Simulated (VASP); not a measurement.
Wanted: the native input for a VASP 6.6.1 run.

* Task: single point
* Functional: PBE
* Dispersion: D3(BJ)
* Potentials or basis: VASP PAW PBE potentials, release 64 (Ga_d, As, Cl)
* Cutoff: 520 eV
* k mesh: 9 × 9 × 1
* Occupations: gaussian, width 0.02 eV
* Spin: no spin polarisation
* Dipole correction: yes
* Further INCAR settings: ALGO = Fast; EDIFF = 1e-06; NBANDS = 24

The structure of GaAsCl2 lies in POSCAR:

```
GaAsCl2
1.0
    4.1139445395      0.0000000000      0.0000000000
   -2.0569722697      3.5627804810      0.0000000000
    0.0000000000      0.0000000000     34.3066666624
Ga As Cl
1 1 2
Direct
    0.3333333333      0.6666666667      0.4776366243
    0.6666666667      0.3333333333      0.4560432414
    0.3333333333      0.6666666667      0.5404170799
    0.6666666667      0.3333333333      0.3923041428
```

The cell was built by a generator and needn't be a form met in nature.

One way to write it, as run:

INCAR

```
SYSTEM = GaAsCl2
PREC     = Accurate       ! precision mode
ENCUT    = 520            ! plane-wave cutoff, eV
EDIFF    = 1E-6           ! SCF threshold, eV
ISMEAR   = 0              ! smearing method
SIGMA    = 0.02           ! smearing width, eV
LREAL    = .FALSE.        ! projectors in reciprocal space
LASPH    = .TRUE.         ! aspherical terms in the spheres
NELM     = 100            ! most SCF steps
ALGO     = Fast           ! electronic algorithm
ISIF     = 2              ! what is computed and relaxed
LWAVE    = .FALSE.        ! write WAVECAR
LCHARG   = .FALSE.        ! write CHGCAR
LDIPOL   = .TRUE.       
IDIPOL   = 3            
DIPOL    = 0.5 0.5 0.467
GGA      = PE             ! functional
IVDW     = 12             ! dispersion correction
NBANDS   = 24             ! bands
```

KPOINTS

```
regular mesh
0
G
  9 9 1
  0 0 0
```

Potentials or basis: VASP PAW PBE potentials, release 64 (Ga_d, As, Cl).

Run with:

```console
$ cat potpaw_PBE.64/Ga_d/POTCAR potpaw_PBE.64/As/POTCAR potpaw_PBE.64/Cl/POTCAR > POTCAR
$ mpirun -np 1 vasp_std > vasp.out
```

It gave:

| Property | Result |
| --- | --- |
| Largest force | 0.036 eV/Å |
| Band gap on the k mesh | 0.96 eV, direct |
| Dispersion energy per atom | -0.162 eV |

It took 4.9 min on 1 thread of Intel(R) Xeon(R) Platinum 8488C (Sapphire Rapids), with other jobs on the host, peak memory 0.66 GiB.
